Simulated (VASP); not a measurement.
Level of theory: PBEsol GGA, VASP's PBE PAW potentials (set 64) (plane waves; VASP). For the alloy's cell: Run with 520 eV cut-off, 9×9×9 Γ-centred mesh, tetrahedra with Blöchl corrections, potentials Nb_sv N C.

| end member | E (eV/atom) | V (Å³/atom) | gap (eV) |
|---|---|---|---|
| NbC (rock salt) | -10.9286 | 11.00 | 0.00 |
| NbN (rock salt) | -10.9512 | 10.48 | 0.00 |

An ordered cell with a fraction 0.25 of the second end member relaxes to

```
CELL_PARAMETERS angstrom
      4.43111     0.00000     0.00000
      0.00000     4.43111     0.00000
      0.00000     0.00000     4.43111
ATOMIC_POSITIONS crystal
  Nb 0.00000 0.00000 0.00000
  Nb 0.50000 0.50000 0.00000
  Nb 0.50000 0.00000 0.50000
  Nb 0.00000 0.50000 0.50000
  N  0.50000 0.50000 0.50000
  C  0.00000 0.00000 0.50000
  C  0.00000 0.50000 0.00000
  C  0.50000 0.00000 0.00000
```

Problem. Estimate the mixing energy, the deviation from a linear volume and the gap.

Solution. Its energy is -10.9434 eV/atom, so the mixing energy is -9 meV/atom. The volume of 10.88 Å³/atom lies +0.0 % from the linear mean. The cell is without a gap at this level.
